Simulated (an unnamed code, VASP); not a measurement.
# One calculation of SbBr, two programs

The input INCAR:

```
ALGO = Normal
EDIFF = 1E-6
EDIFFG = -0.04
ENCUT = 600
GGA = PE
IBRION = 2
ISIF = 3
ISMEAR = 0
LASPH = T
LCHARG = F
LREAL = F
LWAVE = F
NELM = 80
NSW = 90
PREC = Accurate
SIGMA = 0.1
```

KPOINTS

```
k-points
0
Gamma
  6 6 6
```

File POSCAR:

```
SbBr
1.0
    0.0000000000      3.0605370200      3.0605370200
    3.0605370200      0.0000000000      3.0605370200
    3.0605370200      3.0605370200      0.0000000000
Sb Br
1 1
Direct
    0.5000000000      0.5000000000      0.5000000000
    0.0000000000      0.0000000000      0.0000000000
```

Input for the unnamed code:

```yaml
crystal:
  lattice:
    - [0.0, 3.06053702, 3.06053702]
    - [3.06053702, 0.0, 3.06053702]
    - [3.06053702, 3.06053702, 0.0]
  atoms:
    - { symbol: Sb, position: [0.5, 0.5, 0.5] }
    - { symbol: Br, position: [0.0, 0.0, 0.0] }
basis:
  ecutwfc: 420
kpoints:
  mp_grid: { grid: [6, 6, 6] }
hamiltonian:
  xc: pbe
scf:
  occupations: { method: gaussian, width: 0.1 }
  lower_state_search: "off"
output:
  forces: true
  stress: true
  eigenvalues: true
relax:
  adjacent_minimum: "off"
  f_tol: 0.04
  max_steps: 70
  cell: { stress_tol: 0.4 }
```

Change from the starting cell: species swapped into the YS type (Fm-3m, No. 225).

Alike in both runs: task relaxation of cell and atoms; functional PBE; k mesh 6 × 6 × 6; occupations gaussian, width 0.1 eV; no spin polarisation.

|  | VASP | unnamed code |
| --- | --- | --- |
| version | VASP 6.6.1 | unnamed code |
| potentials or method | VASP PAW PBE potentials, release 64 (Sb, Br) | scalar-relativistic, plane waves, PAW |
| plane-wave cutoff (eV) | 600 | 420 |
| valence electrons in the cell | 12 | 22 |

|  | VASP | unnamed code | unnamed code less VASP |
| --- | --- | --- | --- |
| gap on the k mesh at the Fermi level, each at its own relaxed structure (eV) | none | none | - |
| relaxed volume (Å³/atom) | 31.32 | 31.53 | +0.210 |
| relaxed cell length with the largest relative difference (Å) | 4.458 | 4.468 | +0.0099 |
| energy change over the relaxation (meV/atom) | -30 | -32 | -1.9 |

A gap of «none» marks a metal or a gap that the smearing closes. The two sets of potentials don't hold the same shells in valence.

The runs have no spin-orbit coupling, so splittings on Sb are missing.

Cost of the runs:

|  | unnamed code | VASP |
| --- | --- | --- |
| wall time | 11 s | not given |
| run on | 1 thread | 1 core |
| processor | AMD EPYC 7571 | Intel Xeon 6975P-C (Granite Rapids) |
| launch command | `dft run input.yaml --threads 1 --pin off --max-ram 2560MiB --backend cpu --events-out ev --progress --plain --runs-dir out` | `mpirun -np 1 vasp_std > vasp.out` |

Each run was timed once on a host shared with other jobs, which can slow it. The unnamed code's time covers its whole relaxation, of 4 steps. The unnamed code was a development build.
